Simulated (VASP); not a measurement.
# MnPbO3 (Pm-3m) in VASP: single point with r2SCAN+U

Aim: the single point of MnPbO3 with r2SCAN+U.

All numbers are computed with VASP 6.6.1; they aren't measurements. Logs are shortened: lines on timing, memory, paths and dates and some standing lists are left out, and cuts for length are marked.

**1. The cell of the first run**

Symmetry: Pm-3m, No. 221, cubic system. The conventional cell has a = 3.883 Å, b = 3.883 Å, c = 3.883 Å, α = 90.00°, β = 90.00°, γ = 90.00°. Mn (site symmetry m-3m) has 6 O at 1.94 Å within 2.6 Å. O (site symmetry 4/mmm) has 2 Mn at 1.94 Å within 2.6 Å. Within 3.6 Å of Pb (site symmetry m-3m) lie 12 O at 2.75 Å and 8 Mn at 3.36 Å.

**2. Single point, r2SCAN+U, collinear spin, ferromagnetic start**

Contents of POSCAR:

```
MnPbO3
1.0
    3.8825718100      0.0000000000      0.0000000000
    0.0000000000      3.8825718100      0.0000000000
    0.0000000000      0.0000000000      3.8825718100
Mn O Pb
1 3 1
Direct
    0.0000000000      0.0000000000      0.0000000000
    0.5000000000      0.0000000000      0.0000000000
    0.0000000000      0.5000000000      0.0000000000
    0.0000000000      0.0000000000      0.5000000000
    0.5000000000      0.5000000000      0.5000000000
```

Contents of INCAR.step1:

```
SYSTEM = MnPbO3
PREC = Accurate ; ENCUT = 770
ISMEAR = -1 ; SIGMA = 0.1
LREAL = .FALSE. ; LASPH = .TRUE.
NELM = 200 ; ISPIN = 2
MAGMOM = -1.25 0 0 0 0 ; LMAXMIX = 4
LDAU = .TRUE. ; LDAUTYPE = 2
LDAUL = 2 -1 -1 ; LDAUU = 4.25 0 0
LDAUJ = 0 0 0 ; NBANDS = 36
GGA = PE ; ALGO = Normal
EDIFF = 1E-5 ; LWAVE = .TRUE.
LCHARG = .FALSE. ; GGA_COMPAT = .FALSE.
```

Contents of INCAR.step2:

```
SYSTEM = MnPbO3
PREC = Accurate ; ENCUT = 770
EDIFF = 1E-6 ; ISMEAR = -1
SIGMA = 0.1 ; LREAL = .FALSE.
LASPH = .TRUE. ; NELM = 200
ALGO = Normal ; ISIF = 2
LWAVE = .FALSE. ; LCHARG = .TRUE.
ISPIN = 2 ; MAGMOM = -1.25 0 0 0 0
LORBIT = 11 ; LMAXMIX = 4
LDAU = .TRUE. ; LDAUTYPE = 2
LDAUL = 2 -1 -1 ; LDAUU = 4.25 0 0
LDAUJ = 0 0 0 ; LDAUPRINT = 1
METAGGA = R2SCAN ; LMIXTAU = .TRUE.
LELF = .TRUE. ; LVHAR = .TRUE.
NBANDS = 36 ; ISTART = 1
GGA_COMPAT = .FALSE.
```

Contents of KPOINTS:

```
Automatic mesh
0
G
  6 6 6
  0 0 0
```

Potentials or basis: VASP PAW PBE potentials, release 64 (Mn_sv, O, Pb_d).

On the command line:

```sh
cat potpaw_PBE.64/Mn_sv/POTCAR potpaw_PBE.64/O/POTCAR potpaw_PBE.64/Pb_d/POTCAR > POTCAR
cp INCAR.step1 INCAR
mpirun -np 1 vasp_std > vasp.out
cp INCAR.step2 INCAR
mpirun -np 1 vasp_std > vasp.out
```

OUTCAR:

```text
SYSTEM = MnPbO3
   PREC = Accurate
   ENCUT = 770
   EDIFF = 1E-6
   ISMEAR = -1
   LREAL = .FALSE.
   LASPH = .TRUE.
   NELM = 200
   ISIF = 2
   ISPIN = 2
   LORBIT = 11
   METAGGA = R2SCAN
   ISTART = 1

 ion  position               nearest neighbor table
   1  0.000  0.000  0.000-   2 1.94   3 1.94   4 1.94   4 1.94   3 1.94   2 1.94   5 3.36   5 3.36
                             5 3.36   5 3.36   5 3.36   5 3.36   5 3.36   5 3.36
   2  0.500  0.000  0.000-   1 1.94   1 1.94   5 2.75   5 2.75   5 2.75   5 2.75
   3  0.000  0.500  0.000-   1 1.94   1 1.94   5 2.75   5 2.75   5 2.75   5 2.75
   4  0.000  0.000  0.500-   1 1.94   1 1.94   5 2.75   5 2.75   5 2.75   5 2.75
   5  0.500  0.500  0.500-   2 2.75   3 2.75   4 2.75   2 2.75   3 2.75   2 2.75   4 2.75   2 2.75
                             3 2.75   4 2.75   3 2.75   4 2.75   1 3.36   1 3.36   1 3.36   1 3.36

  LATTYP: Found a simple cubic cell.
 ALAT       =     3.8825718100

  Lattice vectors:

 A1 = (   3.8825718100,   0.0000000000,   0.0000000000)
 A2 = (   0.0000000000,   3.8825718100,   0.0000000000)
 A3 = (   0.0000000000,   0.0000000000,   3.8825718100)

Analysis of symmetry for initial positions (statically):
=====================================================================
 Subroutine PRICEL returns:
 Original cell was already a primitive cell.

 Routine SETGRP: Setting up the symmetry group for a
 simple cubic supercell.

 Subroutine GETGRP returns: Found 48 space group operations
 (whereof 48 operations were pure point group operations)
 out of a pool of 48 trial point group operations.

The static configuration has the point symmetry O_h .

Analysis of symmetry for dynamics (positions and initial velocities):
=====================================================================
 Subroutine PRICEL returns:
 Original cell was already a primitive cell.

 Routine SETGRP: Setting up the symmetry group for a
 simple cubic supercell.

 Subroutine GETGRP returns: Found 48 space group operations
 (whereof 48 operations were pure point group operations)
 out of a pool of 48 trial point group operations.

The dynamic configuration has the point symmetry O_h .

Analysis of structural, dynamic, and magnetic symmetry:
=====================================================================
 Subroutine PRICEL returns:
 Original cell was already a primitive cell.

 Routine SETGRP: Setting up the symmetry group for a
 simple cubic supercell.

 Subroutine GETGRP returns: Found 48 space group operations
 (whereof 48 operations were pure point group operations)
 out of a pool of 48 trial point group operations.

The overall configuration has the point symmetry O_h .

 Subroutine INISYM returns: Found 48 space group operations
 (whereof 48 operations are pure point group operations),
 and found     1 'primitive' translations

----------------------------------------------------------------------------------------

                                     Primitive cell

  volume of cell :      58.5273

  direct lattice vectors                    reciprocal lattice vectors
     3.882571810  0.000000000  0.000000000     0.257561237  0.000000000  0.000000000
     0.000000000  3.882571810  0.000000000     0.000000000  0.257561237  0.000000000
     0.000000000  0.000000000  3.882571810     0.000000000  0.000000000  0.257561237

  length of vectors
     3.882571810  3.882571810  3.882571810     0.257561237  0.257561237  0.257561237

  position of ions in fractional coordinates (direct lattice)
     0.000000000  0.000000000  0.000000000
     0.500000000  0.000000000  0.000000000
     0.000000000  0.500000000  0.000000000
     0.000000000  0.000000000  0.500000000
     0.500000000  0.500000000  0.500000000

  ion indices of the primitive-cell ions
   primitive index   ion index
                 1           1
                 2           2
[... 93 lines left out ...]
  Thomas-Fermi vector in A             =   2.630356
   LORBIT       =     11    0 simple, 1 ext, 2 COOP (PROOUT), +10 PAW based schemes
 LDA+U is selected, type is set to LDAUTYPE =  2
   angular momentum for each species LDAUL =     2   -1   -1
   U (eV)           for each species LDAUU =   4.2  0.0  0.0
   J (eV)           for each species LDAUJ =   0.0  0.0  0.0
   METAGGA = R2SCAN    functional components
   LHFCALC =     F    Hartree Fock is set to
   AEXX    =    0.0000 exact exchange contribution
   IVDW    =     0    specifies the selected vdW correction
   LEPSILON=     F    determine dielectric tensor
   LRPA    =     F    only Hartree local field effects (RPA)
 spin polarized calculation
  energy-cutoff  :      770.00
  volume of cell :       58.53
 maximum number of plane-waves:      2897
 NGX is ok and might be reduce to    36
   NGX = 17   NGY = 17   NGZ = 17

atom =   1  type =  1  l = 2

 onsite density matrix

spin component  1

  0.0516 -0.0000  0.0000  0.0000 -0.0000
 -0.0000  0.0516 -0.0000  0.0000 -0.0000
  0.0000 -0.0000  0.1560  0.0000 -0.0000
  0.0000  0.0000  0.0000  0.0516  0.0000
 -0.0000 -0.0000 -0.0000  0.0000  0.1560

spin component  2

  0.9356 -0.0000 -0.0000 -0.0000  0.0000
 -0.0000  0.9356  0.0000 -0.0000  0.0000
 -0.0000  0.0000  0.5839  0.0000  0.0000
 -0.0000 -0.0000  0.0000  0.9356 -0.0000
  0.0000  0.0000  0.0000 -0.0000  0.5839

 occupancies and eigenvectors

  o =  0.0516  v =  1.0000  0.0002 -0.0000 -0.0021  0.0000  0.0000  0.0000  0.0000  0.0000  0.0000      0.0000  0.0000  0.0000  0.0000  0.0000  0.0000  0.0000  0.0000  0.0000  0.0000
  o =  0.0516  v =  0.0002 -0.9997 -0.0000  0.0239 -0.0000  0.0000  0.0000  0.0000  0.0000  0.0000      0.0000  0.0000  0.0000  0.0000  0.0000  0.0000  0.0000  0.0000  0.0000  0.0000
  o =  0.0516  v = -0.0021 -0.0239 -0.0000 -0.9997  0.0000  0.0000  0.0000  0.0000  0.0000  0.0000      0.0000  0.0000  0.0000  0.0000  0.0000  0.0000  0.0000  0.0000  0.0000  0.0000
  o =  0.1560  v =  0.0000  0.0000  0.9936 -0.0000  0.1130  0.0000  0.0000  0.0000  0.0000  0.0000      0.0000  0.0000  0.0000  0.0000  0.0000  0.0000  0.0000  0.0000  0.0000  0.0000
  o =  0.1560  v = -0.0000  0.0000 -0.1130  0.0000  0.9936  0.0000  0.0000  0.0000  0.0000  0.0000      0.0000  0.0000  0.0000  0.0000  0.0000  0.0000  0.0000  0.0000  0.0000  0.0000
  o =  0.5839  v =  0.0000  0.0000  0.0000  0.0000  0.0000  0.0000  0.0000 -0.8543  0.0000  0.5197      0.0000  0.0000  0.0000  0.0000  0.0000  0.0000  0.0000  0.0000  0.0000  0.0000
  o =  0.5839  v =  0.0000  0.0000  0.0000  0.0000  0.0000  0.0000 -0.0000  0.5197 -0.0000  0.8543      0.0000  0.0000  0.0000  0.0000  0.0000  0.0000  0.0000  0.0000  0.0000  0.0000
  o =  0.9356  v =  0.0000  0.0000  0.0000  0.0000  0.0000  0.0000  0.0487 -0.0000 -0.9988 -0.0000      0.0000  0.0000  0.0000  0.0000  0.0000  0.0000  0.0000  0.0000  0.0000  0.0000
  o =  0.9356  v =  0.0000  0.0000  0.0000  0.0000  0.0000  0.0000  0.9988  0.0000  0.0487  0.0000      0.0000  0.0000  0.0000  0.0000  0.0000  0.0000  0.0000  0.0000  0.0000  0.0000
  o =  0.9356  v =  0.0000  0.0000  0.0000  0.0000  0.0000  1.0000  0.0000  0.0000  0.0000  0.0000      0.0000  0.0000  0.0000  0.0000  0.0000  0.0000  0.0000  0.0000  0.0000  0.0000

 number of electron      47.0000006 magnetization      -3.0510002

 Free energy of the ion-electron system (eV)
  ---------------------------------------------------
  ext. energy  EPLUGINS =         0.00000000
  ---------------------------------------------------
  free energy    TOTEN  =       -94.75362721 eV

  energy without entropy =      -94.70533569  energy(sigma->0) =      -94.72948145

 E-fermi :   6.6010     XC(G=0): -12.5140

 val. band max:        6.5913023439   @ k =   0.3333   0.1667   0.1667
 cond. band min:       6.6612603192   @ k =   0.3333   0.1667   0.0000
 fundamental gap:      0.0699579753
 Fermi energy:         6.6010446651

 spin component 1

 k-point     1 :       0.0000    0.0000    0.0000
  band No.  band energies     occupation
      1     -73.5200      1.00000
      2     -40.9730      1.00000
      3     -40.9730      1.00000
      4     -40.9730      1.00000
      5     -13.0024      1.00000
      6     -11.4522      1.00000
[... 749 lines left out ...]
     34      23.2956      0.00000
     35      27.0434      0.00000
 Fermi energy:         6.6010446651

 spin component 2

 k-point     1 :       0.0000    0.0000    0.0000
  band No.  band energies     occupation
      1     -78.7234      1.00000
      2     -46.1442      1.00000
      3     -46.1442      1.00000
      4     -46.1442      1.00000
      5     -12.7197      1.00000
      6     -11.2045      1.00000
[... 749 lines left out ...]
     34      23.0422      0.00000
     35      26.9646      0.00000
 [bands above 35 left out]

------------------------ aborting loop because EDIFF is reached ----------------------------------------

  FORCE on cell =-STRESS in cart. coord.  units (eV):
  Direction    XX          YY          ZZ          XY          YZ          ZX
  --------------------------------------------------------------------------------------
  -------------------------------------------------------------------------------------
  Total       -0.2201701     -0.2201701     -0.2201701     -0.0000000     -0.0000000      0.0000000
  in kB       -6.0271271     -6.0271271     -6.0271271     -0.0000000     -0.0000000      0.0000000
  external PRESSURE =      -6.0271271 kB  Pullay stress =       0.0000000 kB

 VOLUME and BASIS-vectors are now :
 -----------------------------------------------------------------------------
  energy-cutoff  :      770.00
  volume of cell :       58.53
      direct lattice vectors                 reciprocal lattice vectors
     3.882571810  0.000000000  0.000000000     0.257561237  0.000000000  0.000000000
     0.000000000  3.882571810  0.000000000     0.000000000  0.257561237  0.000000000
     0.000000000  0.000000000  3.882571810     0.000000000  0.000000000  0.257561237

 POSITION                                       TOTAL-FORCE (eV/Angst)
 -----------------------------------------------------------------------------------
      0.00000      0.00000      0.00000         0.000000      0.000000      0.000000
      1.94129      0.00000      0.00000         0.000000      0.000000      0.000000
      0.00000      1.94129      0.00000         0.000000      0.000000      0.000000
      0.00000      0.00000      1.94129         0.000000      0.000000      0.000000
      1.94129      1.94129      1.94129         0.000000      0.000000      0.000000
 -----------------------------------------------------------------------------------
    total drift:                                0.000000      0.000000     -0.000000

  FREE ENERGIE OF THE ION-ELECTRON SYSTEM (eV)
  ---------------------------------------------------
  free  energy   TOTEN  =       -94.7536272128 eV

  energy  without entropy=      -94.7053356950  energy(sigma->0) =      -94.72948145

 total charge

# of ion       s       p       d       tot
------------------------------------------
    1        2.175   6.090   4.418  12.682
    2        1.574   3.449   0.000   5.023
    3        1.574   3.449   0.000   5.023
    4        1.574   3.449   0.000   5.023
    5        1.481   0.351   9.866  11.698
--------------------------------------------------
tot          8.379  16.787  14.284  39.450

 magnetization (x)

# of ion       s       p       d       tot
------------------------------------------
    1       -0.018  -0.011  -3.498  -3.527
    2       -0.002   0.169   0.000   0.168
    3       -0.002   0.169   0.000   0.168
    4       -0.002   0.169   0.000   0.168
    5        0.066  -0.018   0.000   0.049
--------------------------------------------------
tot          0.043   0.480  -3.498  -2.976
```

It took 8.2 min on 1 thread of Intel Xeon Platinum 8259CL at 2.50GHz (Skylake/Cascade Lake), shared host; peak memory 0.34 GiB.

Results:

```
Free energy                                           : -94.7536 eV
Pressure                                              : -0.6 GPa
Net moment                                            : -3.05 μB per cell
Site moments                                          : Mn -3.53; O +0.17; Pb +0.05 μB
Valence electrons inside the program's atomic spheres : Mn 12.68; O 5.02; Pb 11.70
```

Eigenvalues of the final occupation matrices:
```csv
site,spin,trace,eigenvalues
site 1 d,1,0.47,0.05 0.05 0.05 0.16 0.16
site 1 d,2,3.97,0.58 0.58 0.94 0.94 0.94
```

Caveat: the PAW data sets were made with another functional, which shifts forces and pressure a little; spin-orbit coupling is left out, which moves the levels of the heavy elements; a cell with one magnetic atom can't hold antiferromagnetic order, which such compounds often take. The state reached can hang on the start; a lower one may exist.
